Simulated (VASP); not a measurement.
Level of theory: LDA (Ceperley-Alder, Perdew-Zunger), VASP's LDA PAW potentials (set 64) (plane waves; VASP).

The input files of a VASP run:

### INCAR
```
SYSTEM = CdF2
PREC = Accurate; ENCUT = 620; LREAL = F
LASPH = T
EDIFF = 1E-6; NELM = 100; ALGO = Normal
LMAXMIX = 4
ISMEAR = 0; SIGMA = 0.05
IBRION = 2; NSW = 40; ISIF = 3
EDIFFG = -0.02; PSTRESS = 200
LWAVE = F; LCHARG = F
```

KPOINTS:
```
Automatic mesh
0
Gamma
8 8 8
0 0 0
```

POSCAR:
```
CdF2
1
   -0.0000000000     2.5545359028     2.5545359028
    2.5545359028    -0.0000000000     2.5545359028
    2.5545359028     2.5545359028    -0.0000000000
Cd F
1 2
Direct
  0.0000000000   0.0000000000   0.0000000000
  0.2500000000   0.2500000000   0.2500000000
  0.7500000000   0.7500000000   0.7500000000
```

POTCAR, in this order: Cd F (LDA.64 set). Program: vasp_std.

Predict the energy per atom (σ→0) and band gap (on the k-mesh).

```
Quantity                           Value
------------------------  --------------
energy per atom (σ→0)     -4.166 eV/atom
band gap (on the k-mesh)         3.37 eV
```

File OSZICAR:
```
...
DAV:   6    -0.125140681833E+02    0.14211E+01   -0.42165E+00  1327   0.375E+01    0.106E+01
DAV:   7    -0.125194588748E+02   -0.53907E-02   -0.60635E-01   988   0.880E+00    0.604E+00
DAV:   8    -0.125022689972E+02    0.17190E-01   -0.97478E-02  1004   0.367E+00    0.545E-01
DAV:   9    -0.124966479753E+02    0.56210E-02   -0.24623E-02  1245   0.259E+00    0.908E-02
DAV:  10    -0.124968690314E+02   -0.22106E-03   -0.20035E-03  1002   0.479E-01    0.568E-02
DAV:  11    -0.124968748283E+02   -0.57970E-05   -0.54243E-05  1049   0.804E-02    0.177E-02
DAV:  12    -0.124968747959E+02    0.32427E-07   -0.13659E-06   706   0.170E-02
   1 F= -.83350342E+01 E0= -.83350342E+01  d E =-.833503E+01
```

The compound is CdF2 in the fluorite structure. It was relaxed first under an external pressure of 20 GPa.
